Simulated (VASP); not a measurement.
VASP input:

### POSCAR
```
LaSb
1
    0.0000000000     3.2811900000     3.2811900000
    3.2811900000     0.0000000000     3.2811900000
    3.2811900000     3.2811900000     0.0000000000
La Sb
1 1
Direct
  0.0000000000   0.0000000000   0.0000000000
  0.5000000000   0.5000000000   0.5000000000
```

**INCAR**
```
SYSTEM = LaSb
PREC = Accurate
ENCUT = 400
EDIFF = 1E-6
NELM = 4
ALGO = Normal
LREAL = .FALSE.
LASPH = .TRUE.
ISMEAR = 1
SIGMA = 0.1
GGA = PE
LMAXMIX = 6
LWAVE = .FALSE.
LCHARG = .FALSE.
ISIF = 2
```

File KPOINTS:
```
Automatic mesh
0
Gamma
7 7 7
0 0 0
```

POTCAR, in this order: La Sb (PBE.64 set). Program: vasp_std.

What VASP printed:

File standard output:
```
 POSCAR found type information on POSCAR LaSb
 POSCAR found :  2 types and       2 ions
 Reading from existing POTCAR
 Reading from existing POTCAR
 LDA part: xc-table for (Slater+PW92), standard interpolation
 POSCAR, INCAR and KPOINTS ok, starting setup
 WAVECAR not read
 entering main loop
       N       E                     dE             d eps       ncg     rms          rms(c)
DAV:   1     0.129942902877E+03    0.12994E+03   -0.44969E+03   480   0.119E+03
DAV:   2     0.145646598140E+01   -0.12849E+03   -0.12569E+03   664   0.223E+02
DAV:   3    -0.110010416915E+02   -0.12458E+02   -0.12316E+02   680   0.990E+01
DAV:   4    -0.115644789087E+02   -0.56344E+00   -0.56073E+00   864   0.189E+01

 -----------------------------------------------------------------------------
|                                                                             |
|           W    W    AA    RRRRR   N    N  II  N    N   GGGG   !!!           |
|           W    W   A  A   R    R  NN   N  II  NN   N  G    G  !!!           |
|           W    W  A    A  R    R  N N  N  II  N N  N  G       !!!           |
|           W WW W  AAAAAA  RRRRR   N  N N  II  N  N N  G  GGG   !            |
|           WW  WW  A    A  R   R   N   NN  II  N   NN  G    G                |
|           W    W  A    A  R    R  N    N  II  N    N   GGGG   !!!           |
|                                                                             |
|     The electronic self-consistency was not achieved in the given           |
|     number of steps (NELM). The forces and other quantities evaluated       |
|     might not be reliable so examine the results carefully. If you find     |
|     spurious results, we suggest increasing NELM, if you were close to      |
|     convergence or switching to a different ALGO or adjusting the           |
|     density mixing parameters otherwise.                                    |
|                                                                             |
 -----------------------------------------------------------------------------

   1 F= -.11564479E+02 E0= -.11564430E+02  d E =-.147048E-03
```

File OUTCAR:
```
------------------------ aborting loop EDIFF was not reached (unconverged)  ----------------------------
  FORCE on cell =-STRESS in cart. coord.  units (eV):
  Direction    XX          YY          ZZ          XY          YZ          ZX
  --------------------------------------------------------------------------------------
  Total        0.8324181      0.8324181      0.8324181      0.0000000      0.0000000     -0.0000000
  in kB       18.8767831     18.8767831     18.8767831      0.0000000      0.0000000     -0.0000000
  external PRESSURE =      18.8767831 kB  Pullay stress =       0.0000000 kB
  volume of cell :       70.65
      direct lattice vectors                 reciprocal lattice vectors
     0.000000000  3.281190000  3.281190000    -0.152383739  0.152383739  0.152383739
     3.281190000  0.000000000  3.281190000     0.152383739 -0.152383739  0.152383739
     3.281190000  3.281190000  0.000000000     0.152383739  0.152383739 -0.152383739
 POSITION                                       TOTAL-FORCE (eV/Angst)
 -----------------------------------------------------------------------------------
      0.00000      0.00000      0.00000        -0.000000     -0.000000     -0.000000
      3.28119      3.28119      3.28119         0.000000      0.000000      0.000000
 -----------------------------------------------------------------------------------
    total drift:                               -0.000000      0.000000      0.000000
  FREE ENERGIE OF THE ION-ELECTRON SYSTEM (eV)
  ---------------------------------------------------
  free  energy   TOTEN  =       -11.5644789087 eV

  energy  without entropy=      -11.5643318604  energy(sigma->0) =      -11.56442989
```
(Selected blocks of OUTCAR.)

### Question
From input and log, find the fault in this run and mend it.

### Answer
The cause: NELM is too small, so the electronic loop ends before EDIFF is met. The run did not converge; its last values are not results. Against the sound run, the energy per atom (σ→0) increases by 0.006 eV/atom; the pressure rises by 2.28 GPa. To mend it, set NELM = 100.

The mended run (PBE GGA, plane waves, VASP's PBE PAW potentials (set 64)) converges, and its OSZICAR ends with
```
   1 F= -.11577028E+02 E0= -.11576799E+02  d E =-.685601E-03
```

The structure comes from a computed database's LaSb entry (Fm-3m); how it stands against other phases isn't given here. The cell was not relaxed at this level.
